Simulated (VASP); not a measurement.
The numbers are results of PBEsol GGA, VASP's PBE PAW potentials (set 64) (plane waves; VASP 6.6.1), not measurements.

VASP input:

**KPOINTS**
```
Automatic mesh
0
Gamma
8 8 8
0 0 0
```

### INCAR
```
SYSTEM=Si
PREC=Accurate; ENCUT=480; LREAL=.False.
LASPH=.True.
EDIFF=1E-7; NELM=100; ALGO=Normal
ISMEAR=0; SIGMA=0.05
GGA=PS
IBRION=2; NSW=40; ISIF=3
EDIFFG=-0.01; PSTRESS=300
LWAVE=.False.; LCHARG=.False.
```

**POSCAR**
```
Si
1.0
  0.0000000000   2.7178176004   2.7178176004
  2.7178176004   0.0000000000   2.7178176004
  2.7178176004   2.7178176004   0.0000000000
Si
2
Cart
  0.0000000000   0.0000000000   0.0000000000
  1.3589088002   1.3589088002   1.3589088002
```

POTCAR, in this order: Si (PBE.64 set). Program: vasp_std.

What VASP printed:

### OSZICAR
```
       N       E                     dE             d eps       ncg     rms          rms(c)
DAV:   1     0.530328979619E+01    0.53033E+01   -0.30829E+03   464   0.721E+02
DAV:   2    -0.114708085678E+02   -0.16774E+02   -0.16547E+02   696   0.806E+01
DAV:   3    -0.117105233248E+02   -0.23971E+00   -0.23661E+00   584   0.115E+01
DAV:   4    -0.117118777591E+02   -0.13544E-02   -0.13544E-02   784   0.913E-01
DAV:   5    -0.117118788712E+02   -0.11122E-05   -0.11122E-05   560   0.177E-02    0.495E+00
DAV:   6    -0.115585880724E+02    0.15329E+00   -0.96987E-02   568   0.158E+00    0.297E+00
DAV:   7    -0.114887411543E+02    0.69847E-01   -0.16983E-01   568   0.218E+00    0.187E-01
DAV:   8    -0.114891949473E+02   -0.45379E-03   -0.42875E-03   528   0.500E-01    0.705E-02
DAV:   9    -0.114892497125E+02   -0.54765E-04   -0.82169E-05   696   0.760E-02    0.512E-02
DAV:  10    -0.114892601280E+02   -0.10415E-04   -0.10763E-05   552   0.241E-02    0.979E-03
DAV:  11    -0.114892598540E+02    0.27399E-06   -0.22057E-07   728   0.328E-03    0.164E-03
DAV:  12    -0.114892598665E+02   -0.12476E-07   -0.11967E-07   512   0.278E-03
   1 F= -.39712726E+01 E0= -.39712726E+01  d E =-.397127E+01
       N       E                     dE             d eps       ncg     rms          rms(c)
DAV:   1    -0.781065774943E+01    0.36786E+01   -0.85983E+01   512   0.627E+01    0.123E+01
DAV:   2    -0.600624724301E+01    0.18044E+01   -0.16826E+00   632   0.946E+00    0.616E+00
DAV:   3    -0.522411979140E+01    0.78213E+00   -0.17467E+00   528   0.749E+00    0.245E+00
DAV:   4    -0.522203853777E+01    0.20813E-02   -0.17644E-02   616   0.127E+00    0.198E+00
DAV:   5    -0.521143271293E+01    0.10606E-01   -0.22048E-03   552   0.438E-01    0.413E-01
DAV:   6    -0.521134211117E+01    0.90602E-04   -0.16916E-04   584   0.958E-02    0.251E-01
DAV:   7    -0.521134118272E+01    0.92845E-06   -0.14131E-06   592   0.139E-02    0.385E-02
DAV:   8    -0.521134220899E+01   -0.10263E-05   -0.46633E-08   480   0.182E-03    0.263E-02
DAV:   9    -0.521134297684E+01   -0.76785E-06   -0.21128E-07   304   0.386E-03    0.168E-03
DAV:  10    -0.521134294273E+01    0.34112E-07   -0.34721E-09   304   0.677E-04
   2 F= -.10855615E+01 E0= -.10850726E+01  d E =0.288571E+01
       N       E                     dE             d eps       ncg     rms          rms(c)
DAV:   1    -0.121597310549E+02   -0.69484E+01   -0.30440E+01   512   0.311E+01    0.616E+00
DAV:   2    -0.114051758567E+02    0.75456E+00   -0.73990E-01   568   0.617E+00    0.414E+00
DAV:   3    -0.110494606547E+02    0.35572E+00   -0.86474E-01   496   0.480E+00    0.914E-01
DAV:   4    -0.110489638041E+02    0.49685E-03   -0.11271E-02   608   0.947E-01    0.655E-01
DAV:   5    -0.110476629271E+02    0.13009E-02   -0.62981E-04   600   0.213E-01    0.194E-02
DAV:   6    -0.110476473412E+02    0.15586E-04   -0.14636E-05   560   0.339E-02    0.112E-02
DAV:   7    -0.110476511366E+02   -0.37954E-05   -0.21223E-06   560   0.139E-02    0.319E-03
DAV:   8    -0.110476509952E+02    0.14138E-06   -0.93307E-09   368   0.929E-04    0.256E-03
DAV:   9    -0.110476506883E+02    0.30689E-06   -0.72960E-09   264   0.843E-04    0.777E-04
DAV:  10    -0.110476507436E+02   -0.55294E-07   -0.58789E-10   232   0.187E-04
   3 F= -.47763947E+01 E0= -.47763767E+01  d E =-.805122E+00
       N       E                     dE             d eps       ncg     rms          rms(c)
DAV:   1    -0.109405388824E+02    0.10711E+00   -0.80826E-02   504   0.170E+00    0.308E-01
DAV:   2    -0.109388909469E+02    0.16479E-02   -0.16357E-03   568   0.284E-01    0.187E-01
DAV:   3    -0.109381520797E+02    0.73887E-03   -0.17079E-03   488   0.216E-01    0.499E-02
DAV:   4    -0.109381516758E+02    0.40389E-06   -0.19691E-05   608   0.414E-02    0.408E-02
DAV:   5    -0.109381511952E+02    0.48062E-06   -0.14825E-06   544   0.107E-02    0.359E-03
DAV:   6    -0.109381508703E+02    0.32482E-06   -0.35301E-08   352   0.168E-03    0.643E-04
DAV:   7    -0.109381508020E+02    0.68361E-07   -0.59081E-09   232   0.749E-04
   4 F= -.47901349E+01 E0= -.47900639E+01  d E =-.818862E+00
       N       E                     dE             d eps       ncg     rms          rms(c)
DAV:   1    -0.108963893955E+02    0.41761E-01   -0.10062E-02   504   0.598E-01    0.110E-01
DAV:   2    -0.108961804841E+02    0.20891E-03   -0.20932E-04   568   0.102E-01    0.668E-02
DAV:   3    -0.108960898437E+02    0.90640E-04   -0.21831E-04   488   0.773E-02    0.176E-02
DAV:   4    -0.108960900821E+02   -0.23833E-06   -0.25482E-06   592   0.149E-02    0.142E-02
DAV:   5    -0.108960910016E+02   -0.91951E-06   -0.18432E-07   480   0.383E-03    0.971E-04
DAV:   6    -0.108960909003E+02    0.10131E-06   -0.40206E-09   232   0.631E-04    0.225E-04
DAV:   7    -0.108960908726E+02    0.27638E-07   -0.81937E-10   232   0.284E-04
   5 F= -.47911506E+01 E0= -.47910461E+01  d E =-.819878E+00
```

File OUTCAR:
```
------------------------ aborting loop because EDIFF is reached ----------------------------------------
  FORCE on cell =-STRESS in cart. coord.  units (eV):
  Direction    XX          YY          ZZ          XY          YZ          ZX
  --------------------------------------------------------------------------------------
  Total        6.1064865      6.1064865      6.1064865     -0.0000000     -0.0000000      0.0000000
  in kB      300.0759808    300.0759808    300.0759808     -0.0000000     -0.0000000      0.0000000
  external PRESSURE =       0.0759808 kB  Pullay stress =     300.0000000 kB
  volume of cell :       32.60
      direct lattice vectors                 reciprocal lattice vectors
     0.000000000  2.535597126  2.535597126    -0.197192210  0.197192210  0.197192210
     2.535597126 -0.000000000  2.535597126     0.197192210 -0.197192210  0.197192210
     2.535597126  2.535597126  0.000000000     0.197192210  0.197192210 -0.197192210
 POSITION                                       TOTAL-FORCE (eV/Angst)
 -----------------------------------------------------------------------------------
      0.00000      0.00000      0.00000         0.000000      0.000000     -0.000000
      1.26780      1.26780      1.26780        -0.000000     -0.000000      0.000000
 -----------------------------------------------------------------------------------
    total drift:                                0.000000      0.000000     -0.000000
  FREE ENERGIE OF THE ION-ELECTRON SYSTEM (eV)
  ---------------------------------------------------
  free  energy   TOTEN  =       -10.8960908726 eV

  energy  without entropy=      -10.8958819455  energy(sigma->0) =      -10.89598641
  enthalpy is  TOTEN    =        -4.7911505845 eV   P V=        6.1049402881

 reached required accuracy - stopping structural energy minimisation
```
(Selected blocks of OUTCAR.)

CONTCAR:
```
Si
   1.00000000000000
     0.0000000000000000    2.5355971259726329    2.5355971259726329
     2.5355971259726329   -0.0000000000000000    2.5355971259726329
     2.5355971259726329    2.5355971259726329    0.0000000000000000
  Si
     2
Direct
     0.0000000000000000    0.0000000000000000    0.0000000000000000
     0.2500000000000000    0.2500000000000000    0.2500000000000000
```

Energy and stress use the plane-wave basis of the starting cell.

The compound is Si in the diamond structure. This run relaxes it under an external pressure of 30 GPa, where the diamond structure is no longer silicon's stable phase: real silicon turns into denser, metallic phases at lower pressure. Symmetry was kept, so distortions that lower it aren't found.
